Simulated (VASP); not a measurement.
VASP input:

**KPOINTS**
```
Automatic mesh
0
Gamma
10 10 10
0 0 0
```

**POSCAR**
```
CoGa
1
    2.8800000000     0.0000000000     0.0000000000
    0.0000000000     2.8800000000     0.0000000000
    0.0000000000     0.0000000000     2.8800000000
Ga Co
1 2
Direct
  0.5000000000   0.5000000000   0.5000000000
  0.0000000000   0.0000000000   0.0000000000
  0.0500000000   0.0500000000   0.0500000000
```

**INCAR**
```
SYSTEM = CoGa
PREC = Accurate
ENCUT = 400
EDIFF = 1E-6
NELM = 40
ALGO = Normal
LREAL = .FALSE.
LASPH = .TRUE.
ISMEAR = 1
SIGMA = 0.1
GGA = PE
LMAXMIX = 4
LWAVE = .FALSE.
LCHARG = .FALSE.
ISIF = 2
```

POTCAR, in this order: Ga_d Co (PBE.64 set). Program: vasp_std.

What happens when VASP runs on this input?

There is a fault: one atom is typed twice, on or next to the same site. VASP stops with an error: EDDAV: Call to ZHEGV failed. Returncode = 10 2 16 ----> I REFUSE TO CONTINUE WITH THIS SICK JOB ... BYE!!! <----

### standard output
```
 POSCAR found type information on POSCAR GaCo
 POSCAR found :  2 types and       3 ions
 Reading from existing POTCAR
 Reading from existing POTCAR
 LDA part: xc-table for (Slater+PW92), standard interpolation

 -----------------------------------------------------------------------------
|                                                                             |
|           W    W    AA    RRRRR   N    N  II  N    N   GGGG   !!!           |
|           W    W   A  A   R    R  NN   N  II  NN   N  G    G  !!!           |
|           W    W  A    A  R    R  N N  N  II  N N  N  G       !!!           |
|           W WW W  AAAAAA  RRRRR   N  N N  II  N  N N  G  GGG   !            |
|           WW  WW  A    A  R   R   N   NN  II  N   NN  G    G                |
|           W    W  A    A  R    R  N    N  II  N    N   GGGG   !!!           |
|                                                                             |
|     The distance between some ions is very small. Please check the          |
|     nearest-neighbor list in the OUTCAR file.                               |
|     I HOPE YOU KNOW WHAT YOU ARE DOING!                                     |
|                                                                             |
 -----------------------------------------------------------------------------

 POSCAR, INCAR and KPOINTS ok, starting setup
 WAVECAR not read
 entering main loop
       N       E                     dE             d eps       ncg     rms          rms(c)

 -----------------------------------------------------------------------------
|                                                                             |
|     EEEEEEE  RRRRRR   RRRRRR   OOOOOOO  RRRRRR      ###     ###     ###     |
|     E        R     R  R     R  O     O  R     R     ###     ###     ###     |
|     E        R     R  R     R  O     O  R     R     ###     ###     ###     |
|     EEEEE    RRRRRR   RRRRRR   O     O  RRRRRR       #       #       #      |
|     E        R   R    R   R    O     O  R   R                               |
|     E        R    R   R    R   O     O  R    R      ###     ###     ###     |
|     EEEEEEE  R     R  R     R  OOOOOOO  R     R     ###     ###     ###     |
|                                                                             |
|     EDDAV: Call to ZHEGV failed. Returncode = 10 2 16                       |
|                                                                             |
|       ---->  I REFUSE TO CONTINUE WITH THIS SICK JOB ... BYE!!! <----       |
|                                                                             |
 -----------------------------------------------------------------------------
```

To mend it, correct POSCAR.
POSCAR:
```
CoGa
1
    2.8800000000     0.0000000000     0.0000000000
    0.0000000000     2.8800000000     0.0000000000
    0.0000000000     0.0000000000     2.8800000000
Ga Co
1 1
Direct
  0.5000000000   0.5000000000   0.5000000000
  0.0000000000   0.0000000000   0.0000000000
```
The mended run (PBE GGA, plane waves, VASP's PBE PAW potentials (set 64)) converges, and its OSZICAR ends with
```
   1 F= -.10475921E+02 E0= -.10476157E+02  d E =0.709157E-03
```

The run is not spin-polarised, so no magnetic state was tried.
